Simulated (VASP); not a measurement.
Hf2ZnB (a cell with a defect), 4 atoms in the cell. The cell holds a defect, 4 atoms: a = 5.757 Å, b = 3.393 Å, c = 3.393 Å, α = 61.01°, β = 74.09°, γ = 91.31°. The cell was built by a generator and needn't be a form met in nature.

```yaml
Program: VASP 6.6.1
Task: single point
Functional: PBE
Potentials_or_basis: VASP PAW PBE potentials, release 64 (Hf_pv, Zn, B)
Cutoff: 520 eV
k_mesh: 3 × 5 × 5
Occupations: gaussian, width 0.1 eV
Spin: no spin polarisation
Dipole_correction: no
Further_INCAR_settings: ALGO = Normal; EDIFF = 1e-06; NBANDS = 26
```

Potentials or basis: VASP PAW PBE potentials, release 64 (Hf_pv, Zn, B).

The run is started by

```bash
$ cat potpaw_PBE.64/Hf_pv/POTCAR potpaw_PBE.64/Zn/POTCAR potpaw_PBE.64/B/POTCAR > POTCAR
$ mpirun -np 1 vasp_std > vasp.out
```

Hardware: 1 thread of Intel(R) Xeon(R) Platinum 8488C (Sapphire Rapids), with other jobs on the host.

Task: How long does it take, and how much memory?

Result: It took 37 s on 1 thread of Intel(R) Xeon(R) Platinum 8488C (Sapphire Rapids), with other jobs on the host, peak memory 0.22 GiB. Counts: scf iterations 15, k points 38.
